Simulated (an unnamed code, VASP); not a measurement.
# Cross-check of LiBeI3 (perovskite type (invented)) between VASP and the unnamed code, part 2 of 2

Wanted: the spread between two codes on one cell, functional and k mesh. The cell is generated by rule, not measured, and may not be a known phase. The cell is taken from a series of runs on this material, whose earlier steps may have relaxed, scaled, displaced or heated it; both programs get it as it stands.

VASP 6.6.1 and the unnamed code.

So far: The starting structure; the unnamed code: relaxation of cell and atoms, PBE.

## 3. VASP: relaxation of cell and atoms, PBE

Level of this step: VASP Kohn-Sham DFT of a periodic cell, PBE, VASP PAW PBE potentials, recommended; plane waves and PAW (Li_sv, Be, I); invented cell (VASP).

The same cell, functional, mesh and smearing now go to VASP, with its own data sets.

Lines of VASP's logs that name or quote its potential files are left out.

The input, INCAR:

```
  ALGO = Fast
  EDIFF = 1E-7
  EDIFFG = -0.005
  ENCUT = 600
  GGA = PE
  IBRION = 2
  ISIF = 3
  ISMEAR = 0
  LASPH = T
  LCHARG = F
  LREAL = F
  LWAVE = F
  NELM = 60
  NSW = 100
  PREC = Accurate
  SIGMA = 0.1
```

The input, POSCAR:

```
LiBeI3
1.0
    5.3000000000      0.0000000000      0.0000000000
    0.0000000000      5.3000000000      0.0000000000
    0.0000000000      0.0000000000      5.3000000000
Li Be I
1 1 3
Direct
    0.0000000000      0.0000000000      0.0000000000
    0.5000000000      0.5000000000      0.5000000000
    0.5000000000      0.5000000000      0.0000000000
    0.5000000000      0.0000000000      0.5000000000
    0.0000000000      0.5000000000      0.5000000000
```

The input, KPOINTS:

```
k-points
0
Gamma
  8 8 8
```

The projector-augmented-wave data sets are Li_sv, Be and I (PBE family, release 64).

Started as:

```console
$ mpirun -np 1 vasp_std > vasp.out
```

Numbers of over 12 decimals in the logs are rounded to 6 here.

The log of the run:

```text
[banner, memory and clock lines left out]
POSCAR found type information on POSCAR LiBeI
 POSCAR found :  3 types and       5 ions
 LDA part: xc-table for (Slater+PW92), standard interpolation
 POSCAR, INCAR and KPOINTS ok, starting setup
 FFT: planning ... GRIDC
 FFT: planning ... GRID_SOFT
 FFT: planning ... GRID
 WAVECAR not read
 entering main loop
N       E                     dE             d eps       ncg     rms          rms(c)
DAV:   1     0.146054211037E+03    0.14605E+03   -0.10187E+04  1190   0.143E+03
DAV:   2     0.466145815166E+00   -0.14559E+03   -0.14302E+03  1642   0.212E+02
DAV:   3    -0.112952640654E+02   -0.11761E+02   -0.11583E+02  1541   0.660E+01
DAV:   4    -0.118793222395E+02   -0.58406E+00   -0.58333E+00  2190   0.132E+01
DAV:   5    -0.118854764081E+02   -0.61542E-02   -0.61534E-02  1677   0.138E+00    0.655E+00
RMM:   6    -0.117329882954E+02    0.15249E+00   -0.18880E-01  1224   0.200E+00    0.398E+00
RMM:   7    -0.117176953791E+02    0.15293E-01   -0.27607E-01  1287   0.241E+00    0.818E-01
RMM:   8    -0.117158734695E+02    0.18219E-02   -0.56591E-02  1295   0.130E+00    0.214E-01
RMM:   9    -0.117133058939E+02    0.25676E-02   -0.11685E-02  1375   0.599E-01    0.146E-01
RMM:  10    -0.117137797785E+02   -0.47388E-03   -0.36231E-03  1537   0.309E-01    0.788E-02
RMM:  11    -0.117136966289E+02    0.83150E-04   -0.11775E-03  1413   0.195E-01    0.353E-02
RMM:  12    -0.117137528609E+02   -0.56232E-04   -0.49956E-04  1670   0.115E-01    0.170E-02
RMM:  13    -0.117137845840E+02   -0.31723E-04   -0.24762E-04  1760   0.687E-02    0.118E-02
RMM:  14    -0.117138013394E+02   -0.16755E-04   -0.13186E-04  1585   0.479E-02    0.347E-03
RMM:  15    -0.117138108775E+02   -0.95381E-05   -0.62844E-05  1597   0.333E-02    0.847E-03
RMM:  16    -0.117138162967E+02   -0.54193E-05   -0.32793E-05  1568   0.253E-02    0.116E-02
RMM:  17    -0.117138172965E+02   -0.99975E-06   -0.15817E-05  1556   0.191E-02    0.397E-03
RMM:  18    -0.117138180816E+02   -0.78509E-06   -0.78832E-06  1300   0.133E-02    0.287E-03
RMM:  19    -0.117138185733E+02   -0.49169E-06   -0.39242E-06  1226   0.988E-03    0.285E-03
RMM:  20    -0.117138185475E+02    0.25786E-07   -0.20482E-06  1243   0.795E-03    0.175E-03
RMM:  21    -0.117138183691E+02    0.17843E-06   -0.11428E-06  1238   0.660E-03    0.603E-04
RMM:  22    -0.117138183594E+02    0.96741E-08   -0.48084E-07   982   0.517E-03
   1 F= -.11713818E+02 E0= -.11711680E+02  d E =-.117138E+02
       N       E                     dE             d eps       ncg     rms          rms(c)
DAV:   1    -0.120601287450E+02   -0.34631E+00   -0.50640E+00  1376   0.102E+01    0.285E+00
RMM:   2    -0.118238857586E+02    0.23624E+00   -0.39656E-01  1213   0.373E+00    0.132E+00
RMM:   3    -0.117726301949E+02    0.51256E-01   -0.33148E-01  1262   0.275E+00    0.690E-01
RMM:   4    -0.117734763533E+02   -0.84616E-03   -0.30789E-02  1342   0.123E+00    0.710E-01
RMM:   5    -0.117730296808E+02    0.44667E-03   -0.65062E-03  1474   0.570E-01    0.589E-01
RMM:   6    -0.117722886390E+02    0.74104E-03   -0.32315E-03  1351   0.372E-01    0.171E-01
RMM:   7    -0.117721744748E+02    0.11416E-03   -0.15449E-03  1402   0.243E-01    0.181E-01
RMM:   8    -0.117722719580E+02   -0.97483E-04   -0.59521E-04  1603   0.143E-01    0.198E-01
RMM:   9    -0.117722376580E+02    0.34300E-04   -0.57756E-04  1382   0.126E-01    0.766E-02
RMM:  10    -0.117722850029E+02   -0.47345E-04   -0.33625E-04  1429   0.989E-02    0.147E-01
RMM:  11    -0.117722782574E+02    0.67455E-05   -0.29323E-04  1360   0.975E-02    0.513E-02
RMM:  12    -0.117722895113E+02   -0.11254E-04   -0.75197E-05  1422   0.507E-02    0.534E-02
RMM:  13    -0.117722861194E+02    0.33919E-05   -0.41677E-05  1456   0.327E-02    0.292E-02
RMM:  14    -0.117722867761E+02   -0.65666E-06   -0.32815E-05  1486   0.282E-02    0.242E-02
RMM:  15    -0.117722893691E+02   -0.25930E-05   -0.15661E-05  1473   0.191E-02    0.221E-02
RMM:  16    -0.117722907498E+02   -0.13807E-05   -0.92543E-06  1185   0.133E-02    0.223E-02
RMM:  17    -0.117722918119E+02   -0.10621E-05   -0.57867E-06  1185   0.103E-02    0.213E-02
RMM:  18    -0.117722929777E+02   -0.11658E-05   -0.36092E-06  1192   0.826E-03    0.167E-02
RMM:  19    -0.117722936834E+02   -0.70566E-06   -0.21318E-06  1027   0.653E-03    0.132E-02
RMM:  20    -0.117722945581E+02   -0.87471E-06   -0.15470E-06  1134   0.600E-03    0.754E-03
RMM:  21    -0.117722949392E+02   -0.38109E-06   -0.82525E-07   912   0.465E-03    0.550E-03
RMM:  22    -0.117722950512E+02   -0.11208E-06   -0.58701E-07   870   0.404E-03    0.555E-03
RMM:  23    -0.117722950969E+02   -0.45630E-07   -0.35710E-07   726   0.349E-03
   2 F= -.11772295E+02 E0= -.11770532E+02  d E =-.584767E-01
       N       E                     dE             d eps       ncg     rms          rms(c)
DAV:   1    -0.118018778209E+02   -0.29583E-01   -0.46679E-01  1766   0.310E+00    0.885E-01
RMM:   2    -0.117800064765E+02    0.21871E-01   -0.36220E-02  1215   0.109E+00    0.398E-01
RMM:   3    -0.117754993521E+02    0.45071E-02   -0.29385E-02  1273   0.806E-01    0.216E-01
RMM:   4    -0.117755496572E+02   -0.50305E-04   -0.25887E-03  1355   0.351E-01    0.213E-01
RMM:   5    -0.117754828073E+02    0.66850E-04   -0.54881E-04  1425   0.167E-01    0.148E-01
RMM:   6    -0.117754378311E+02    0.44976E-04   -0.25706E-04  1391   0.106E-01    0.303E-02
RMM:   7    -0.117754439846E+02   -0.61536E-05   -0.10703E-04  1526   0.632E-02    0.287E-02
RMM:   8    -0.117754498503E+02   -0.58657E-05   -0.37351E-05  1508   0.347E-02    0.365E-02
RMM:   9    -0.117754508497E+02   -0.99938E-06   -0.19428E-05  1429   0.253E-02    0.497E-03
RMM:  10    -0.117754524981E+02   -0.16484E-05   -0.13097E-05  1459   0.181E-02    0.822E-03
RMM:  11    -0.117754537623E+02   -0.12642E-05   -0.64671E-06  1353   0.126E-02    0.288E-03
RMM:  12    -0.117754547932E+02   -0.10309E-05   -0.38837E-06  1153   0.916E-03    0.602E-03
RMM:  13    -0.117754549479E+02   -0.15474E-06   -0.23844E-06  1134   0.688E-03    0.761E-04
RMM:  14    -0.117754551814E+02   -0.23351E-06   -0.13310E-06   976   0.538E-03    0.160E-03
RMM:  15    -0.117754553147E+02   -0.13328E-06   -0.76889E-07   841   0.421E-03    0.122E-03
RMM:  16    -0.117754553917E+02   -0.76943E-07   -0.52344E-07   782   0.356E-03
   3 F= -.11775455E+02 E0= -.11773782E+02  d E =-.616370E-01
[... lines that VASP prints between these steps are left out, but for these:]
WARNING in EDDRMM: call to ZHEGV failed, returncode =   6  3     12
WARNING in EDDRMM: call to ZHEGV failed, returncode =   6  3      4
WARNING in EDDRMM: call to ZHEGV failed, returncode =   8  4     12
WARNING in EDDRMM: call to ZHEGV failed, returncode =   8  4      9
 num prob WARNING in EDDRMM: call to ZHEGV failed, returncode =   6  3     10
WARNING in EDDRMM: call to ZHEGV failed, returncode =   6  3     11
WARNING in EDDRMM: call to ZHEGV failed, returncode =   6  3     11
 reached required accuracy - stopping structural energy minimisation
```

Parts of OUTCAR (step 3):

```text
 ion  position               nearest neighbor table
   1  0.000  0.000  0.000-
   2  0.500  0.500  0.500-   3 2.65   4 2.65   5 2.65   3 2.65   4 2.65   5 2.65
   3  0.500  0.500  0.000-   2 2.65   2 2.65
   4  0.500  0.000  0.500-   2 2.65   2 2.65
   5  0.000  0.500  0.500-   2 2.65   2 2.65

----------------------------------------------------------------------------------------

  volume of cell :     148.8770

  direct lattice vectors                    reciprocal lattice vectors
     5.300000000  0.000000000  0.000000000     0.188679245  0.000000000  0.000000000
     0.000000000  5.300000000  0.000000000     0.000000000  0.188679245  0.000000000
     0.000000000  0.000000000  5.300000000     0.000000000  0.000000000  0.188679245

 Following reciprocal coordinates:
            Coordinates               Weight
  0.000000  0.000000  0.000000      1.000000
  0.125000  0.000000  0.000000      6.000000
  0.250000  0.000000  0.000000      6.000000
  0.375000  0.000000  0.000000      6.000000
  0.500000  0.000000  0.000000      3.000000
  0.125000  0.125000  0.000000     12.000000
  0.250000  0.125000  0.000000     24.000000
  0.375000  0.125000  0.000000     24.000000
  0.500000  0.125000  0.000000     12.000000
  0.250000  0.250000  0.000000     12.000000
  0.375000  0.250000  0.000000     24.000000
  0.500000  0.250000  0.000000     12.000000
  0.375000  0.375000  0.000000     12.000000
  0.500000  0.375000  0.000000     12.000000
  0.500000  0.500000  0.000000      3.000000
  0.125000  0.125000  0.125000      8.000000
  0.250000  0.125000  0.125000     24.000000
  0.375000  0.125000  0.125000     24.000000
  0.500000  0.125000  0.125000     12.000000
  0.250000  0.250000  0.125000     24.000000
  0.375000  0.250000  0.125000     48.000000
  0.500000  0.250000  0.125000     24.000000
[...]
11       1.2982      2.00000
     12       1.8412      2.00000
     13       2.6771      1.99997
     14       5.1087      0.00000
     15       6.6851      0.00000
     16       6.8683      0.00000
     17       7.2685      0.00000

 k-point    14 :       0.5000    0.3750    0.0000
  band No.  band energies     occupation
      1     -45.2683      2.00000
      2      -9.3283      2.00000
      3      -9.1186      2.00000
      4      -8.9330      2.00000
      5      -2.0742      2.00000
      6      -0.7230      2.00000
      7      -0.4295      2.00000
      8       0.8317      2.00000
      9       0.9080      2.00000
     10       1.1152      2.00000
     11       1.2677      2.00000
     12       1.9265      2.00000
     13       2.7565      1.99768
     14       5.7615      0.00000
     15       5.9431      0.00000
     16       6.8529      0.00000
     17       7.1508      0.00000

 k-point    15 :       0.5000    0.5000    0.0000
  band No.  band energies     occupation
      1     -45.2683      2.00000
      2      -9.1556      2.00000
      3      -9.1144      2.00000
      4      -9.1144      2.00000
      5      -2.1483      2.00000
      6      -0.6487      2.00000
      7      -0.5258      2.00000
      8       0.9138      2.00000
      9       0.9138      2.00000
     10       1.1289      2.00000
     11       1.1289      2.00000
     12       2.0504      2.00000
     13       2.9218      1.52082
     14       5.9634      0.00000
     15       5.9634      0.00000
     16       6.7126      0.00000
     17       7.0323      0.00000

 k-point    16 :       0.1250    0.1250    0.1250
  band No.  band energies     occupation
      1     -45.2683      2.00000
      2      -9.8993      2.00000
      3      -8.6873      2.00000
      4      -8.6873      2.00000
      5      -1.6540      2.00000
      6      -1.0280      2.00000
      7      -1.0280      2.00000
      8       1.2072      2.00000
      9       1.3772      2.00000
     10       1.3772      2.00000
     11       1.8959      2.00000
     12       2.1432      2.00000
     13       2.1432      2.00000
     14       3.2086      0.00082
     15       5.8385      0.00000
     16       7.9314      0.00000
     17       8.3633      0.00000

 [... further k-points ...]

------------------------ aborting loop because EDIFF is reached ----------------------------------------

  FORCE on cell =-STRESS in cart. coord.  units (eV):
  Direction    XX          YY          ZZ          XY          YZ          ZX
  --------------------------------------------------------------------------------------
  augment   -90.39226   -90.39226   -90.39226    -0.00000     0.00000    -0.00000
  -------------------------------------------------------------------------------------
  Total        0.0005051      0.0005051      0.0005051      0.0000000      0.0000000     -0.0000000
  in kB        0.0050756      0.0050756      0.0050756      0.0000000      0.0000000     -0.0000000
  external PRESSURE =       0.0050756 kB  Pullay stress =       0.0000000 kB

 VOLUME and BASIS-vectors are now :
 -----------------------------------------------------------------------------
  energy-cutoff  :      600.00
  volume of cell :      159.46
      direct lattice vectors                 reciprocal lattice vectors
     5.422698260 -0.000000000 -0.000000000     0.184410039  0.000000000  0.000000000
    -0.000000000  5.422698260 -0.000000000     0.000000000  0.184410039  0.000000000
    -0.000000000  0.000000000  5.422698260     0.000000000  0.000000000  0.184410039

 POSITION                                       TOTAL-FORCE (eV/Angst)
 -----------------------------------------------------------------------------------
      0.00000      0.00000      0.00000        -0.000000      0.000000      0.000000
      2.71135      2.71135      2.71135         0.000000      0.000000      0.000000
      2.71135      2.71135     -0.00000        -0.000000      0.000000      0.000000
      2.71135     -0.00000      2.71135        -0.000000      0.000000      0.000000
     -0.00000      2.71135      2.71135         0.000000      0.000000      0.000000
 -----------------------------------------------------------------------------------
    total drift:                               -0.000000     -0.000000      0.000000

  FREE ENERGIE OF THE ION-ELECTRON SYSTEM (eV)
  ---------------------------------------------------
  free  energy   TOTEN  =       -11.7754553917 eV

  energy  without entropy=      -11.7721095714  energy(sigma->0) =      -11.77378248

 reached required accuracy - stopping structural energy minimisation

[... 8 further parts left out ...]
```

CONTCAR:

```
LiBeI3
   1.00000000000000
     5.4226982603060714   -0.0000000000000000   -0.0000000000000000
    -0.0000000000000000    5.4226982603060714   -0.0000000000000000
    -0.0000000000000000    0.0000000000000000    5.4226982603060723
  Li              Be              I
     1     1     3
Direct
     0.0000000000000000    0.0000000000000000    0.0000000000000000
     0.5000000000000000    0.5000000000000000    0.5000000000000000
     0.5000000000000000    0.5000000000000000    0.0000000000000000
     0.5000000000000000    0.0000000000000000    0.5000000000000000
     0.0000000000000000    0.5000000000000000    0.5000000000000000
```

## 4. Differences

Known differences besides the potentials themselves: the data sets hold 56 valence electrons in the unnamed code (on its default PAW (the set named soft_2) files) and 26 in VASP; the cutoff is 420 eV in the unnamed code and 600 eV in VASP; the unnamed code adds a Pulay correction to the stress that steers its cell, VASP none. Total energies have different zeros and are not compared.

The two programs side by side:

```tsv
quantity	unnamed code	VASP	difference
volume (Å³)	159.55	159.46	+0.05 %
edge a after relaxation, in the typed setting (Å)	5.424	5.423	+0.02 %
```

## 5. Summary of results

```json
{
 "difference in volume (relaxation of cell and atoms, PBE)": "0.055 %"
}
```

The difference in volume is 0.055 % (relaxation of cell and atoms, PBE), within the 1.2 % picked in this series as the mark of a large difference, as far as the stopping tolerances let one tell. The data sets hold unlike numbers of valence electrons (56 in the unnamed code and 26 in VASP), so part of the differences may come from the potentials. How closely two codes agree says nothing of how well the functional describes the real material.

[Lines on the potential files, build, host, timing and source positions are cut from VASP's logs without a mark.]

[Logs are printed without paths, hosts, clocks, repeated set-up lines and the standing remarks that a program may print on its own settings, such as how far it seeks lower states.]

[Hosts, paths, dates, database ids (printed as entryN), source tags and the programs' standing remarks are cut or masked in the printed files.]

[VASP runs that did not converge can be left out without a line of their own.]
